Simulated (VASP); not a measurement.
# SiH₃I: screened Coulomb integrals of an active space by constrained RPA

SiH₃I, molecule in box, 5 atoms in the cell. PBE, constrained RPA for the effective Coulomb interaction; PAW potentials Si_GW, I_GW, H_GW (PBE set).

Target states: HOMO-1 to LUMO+1; Empty bands asked for: 150; Cutoff of the response function (eV): 100.

## Input

INCAR.step1:
```
SYSTEM = SiH3I
ENCUT = 420
PREC = Accurate
ISMEAR = -1
SIGMA = 0.02
LASPH = .TRUE.
EDIFF = 1E-7
GGA = PE
ALGO = Normal
NELM = 150
LWAVE = .TRUE.
LCHARG = .FALSE.
```

INCAR.step2, as INCAR.step1 but for:
```
- ALGO = Normal
- NELM = 150
+ ALGO = Exact
+ NELM = 1
+ NBANDS = 157
+ LOPTICS = .TRUE.
```

INCAR.step3:
```
  ENCUT = 420
  PREC = Accurate
  ISMEAR = -1
  SIGMA = 0.02
  LASPH = True
  GGA = PE
  ALGO = CRPA
  NBANDS = 160
  ENCUTGW = 100
  PRECFOCK = Fast
  LOCALIZED_BASIS = BLOCH
  LWAVE = False
  LCHARG = False
  NCRPA_BANDS = 6 7 8 9
  NTARGET_STATES = 6 7 8 9
```

KPOINTS:
```
k-points
0
Gamma
  1 1 1
```

POSCAR:
```
SiH3I
1.0
    8.5500000000      0.0000000000      0.0000000000
    0.0000000000      7.8700000000      0.0000000000
    0.0000000000      0.0000000000      7.7300000000
Si I H
1 1 3
Direct
    0.4359941600      0.4755336800      0.5006403600
    0.6784853800      0.3494091500      0.6060866800
    0.3215146200      0.4780368400      0.6443919800
    0.3768479600      0.3707052100      0.3556080200
    0.4698070200      0.6505908500      0.4411319600
```

Commands (each step's output is kept before the next begins):
```
cat potpaw_PBE.64/Si_GW/POTCAR potpaw_PBE.64/I_GW/POTCAR potpaw_PBE.64/H_GW/POTCAR > POTCAR
cp INCAR.step1 INCAR
mpirun -np 4 vasp_std > vasp.out
cp INCAR.step2 INCAR
mpirun -np 4 vasp_std > vasp.out
cp INCAR.step3 INCAR
mpirun -np 4 vasp_std > vasp.out
```

## Result

- Screened U within a state, mean (eV): 6.15
- Screened U' between states, mean (eV): 5.08
- Screened J (eV): 0.15
- Bare U within a state, mean (eV): 8.19
- Bare U' between states, mean (eV): 6.44
- Bare J (eV): 0.22

Target levels:

| Energy (eV) | Occupation |
|---|---|
| -5.50 | 1.00 |
| -5.49 | 1.00 |
| -0.47 | 0.00 |
| -0.13 | 0.00 |

Screened density-density integrals (eV):

| State | 1 | 2 | 3 | 4 |
|---|---|---|---|---|
| 1 | 7.22 | 6.48 | 5.54 | 4.31 |
| 2 | 6.48 | 7.24 | 5.54 | 4.32 |
| 3 | 5.54 | 5.54 | 5.82 | 4.32 |
| 4 | 4.31 | 4.32 | 4.32 | 4.29 |

Screened exchange integrals (eV):

| State | 1 | 2 | 3 | 4 |
|---|---|---|---|---|
| 1 | 7.22 | 0.38 | 0.18 | 0.05 |
| 2 | 0.38 | 7.24 | 0.18 | 0.05 |
| 3 | 0.18 | 0.18 | 5.82 | 0.08 |
| 4 | 0.05 | 0.05 | 0.08 | 4.29 |

Limits: the periodic box is only 7.73 Å wide at its narrowest and no larger one was tried.

VASP 6.6.1 took 925 s on 4 cores (AMD EPYC 9R45 (Zen 5)), a shared host.
